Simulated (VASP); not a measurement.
Computed with vdW-DF2, VASP's PBE PAW potentials (set 64) (plane waves; VASP).

VASP ran on this input.

**INCAR**
```
AGGAC = 0.0
ALGO = Normal
LMAXMIX = 4   # l cut-off of mixed one-centre charges
IBRION = 2   # conjugate gradients
LREAL = .FALSE.   # projection in real space or not
PREC = Accurate
LWAVE = .FALSE.
NSW = 60   # most ionic steps
EDIFFG = -0.02
ENCUT = 520   # plane-wave cut-off (eV)
EDIFF = 1E-6
ISMEAR = 0   # Gaussian
SIGMA = 0.05
ZAB_VDW = -1.8867
NELM = 100   # most electronic steps
LASPH = .TRUE.   # aspherical one-centre terms
GGA = ML
LUSE_VDW = .TRUE.
ISIF = 3   # ions, shape and volume
LCHARG = .FALSE.
SYSTEM = CsSnI3
```

**POSCAR**
```
CsSnI3
1
    6.3818417205     0.0000000000     0.0000000000
    0.0000000000     6.3818417205     0.0000000000
   -0.0000000000    -0.0000000000     6.3818417205
Cs Sn I
1 1 3
Direct
  0.0000000000   0.0000000000   0.0000000000
  0.5000000000   0.5000000000   0.5000000000
  0.5000000000   0.0000000000   0.5000000000
  0.0000000000   0.5000000000   0.5000000000
  0.5000000000   0.5000000000   0.0000000000
```

### KPOINTS
```
kpoints
0
G
 3 3 3
```

POTCAR, in this order: Cs_sv Sn_d I (PBE.64 set). Program: vasp_std.

The run wrote:

### OSZICAR
```
       N       E                     dE             d eps       ncg     rms          rms(c)
DAV:   1     0.354553643125E+03    0.35455E+03   -0.18001E+04   208   0.151E+03
DAV:   2     0.406561196541E+02   -0.31390E+03   -0.30764E+03   240   0.295E+02
DAV:   3    -0.113176652220E+01   -0.41788E+02   -0.41562E+02   244   0.121E+02
DAV:   4    -0.284467418517E+01   -0.17129E+01   -0.17086E+01   262   0.285E+01
DAV:   5    -0.289159493212E+01   -0.46921E-01   -0.46906E-01   296   0.445E+00    0.334E+00
DAV:   6    -0.252247120047E+01    0.36912E+00   -0.73246E-01   234   0.410E+00    0.219E+00
DAV:   7    -0.247054037291E+01    0.51931E-01   -0.31300E-01   252   0.226E+00    0.957E-01
DAV:   8    -0.246910359087E+01    0.14368E-02   -0.40349E-02   220   0.138E+00    0.195E-01
DAV:   9    -0.246869614126E+01    0.40745E-03   -0.58141E-03   244   0.478E-01    0.913E-02
DAV:  10    -0.246875589763E+01   -0.59756E-04   -0.59617E-04   228   0.139E-01    0.550E-02
DAV:  11    -0.246882026141E+01   -0.64364E-04   -0.19318E-04   240   0.108E-01    0.109E-02
DAV:  12    -0.246882521904E+01   -0.49576E-05   -0.20345E-05   248   0.382E-02    0.873E-03
DAV:  13    -0.246882462119E+01    0.59785E-06   -0.23123E-06   180   0.126E-02
   1 F= -.24688246E+01 E0= -.24688246E+01  d E =-.246882E+01
```

File OUTCAR:
```
------------------------ aborting loop because EDIFF is reached ----------------------------------------
  FORCE on cell =-STRESS in cart. coord.  units (eV):
  Direction    XX          YY          ZZ          XY          YZ          ZX
  --------------------------------------------------------------------------------------
  Total       -0.0180562     -0.0180562     -0.0180562      0.0000000     -0.0000000      0.0000000
  in kB       -0.1113011     -0.1113011     -0.1113011      0.0000000     -0.0000000      0.0000000
  external PRESSURE =      -0.1113011 kB  Pullay stress =       0.0000000 kB
  volume of cell :      259.92
      direct lattice vectors                 reciprocal lattice vectors
     6.381841720  0.000000000  0.000000000     0.156694579  0.000000000  0.000000000
     0.000000000  6.381841720  0.000000000     0.000000000  0.156694579  0.000000000
     0.000000000  0.000000000  6.381841720     0.000000000  0.000000000  0.156694579
 POSITION                                       TOTAL-FORCE (eV/Angst)
 -----------------------------------------------------------------------------------
      0.00000      0.00000      0.00000         0.000000      0.000000      0.000000
      3.19092      3.19092      3.19092         0.000000      0.000000      0.000000
      3.19092      0.00000      3.19092         0.000000      0.000000      0.000000
      0.00000      3.19092      3.19092         0.000000      0.000000      0.000000
      3.19092      3.19092      0.00000         0.000000      0.000000      0.000000
 -----------------------------------------------------------------------------------
    total drift:                                0.000000     -0.000000     -0.000000
  FREE ENERGIE OF THE ION-ELECTRON SYSTEM (eV)
  ---------------------------------------------------
  free  energy   TOTEN  =        -2.4688246212 eV

  energy  without entropy=       -2.4688246212  energy(sigma->0) =       -2.46882462

 reached required accuracy - stopping structural energy minimisation
```
(Selected blocks of OUTCAR.)

The compound is CsSnI3 in the cubic perovskite structure, the ideal cubic form; the compound distorts at low or room temperature. It was relaxed first, which changed the volume by +8 %. The start is the result of an earlier pass.
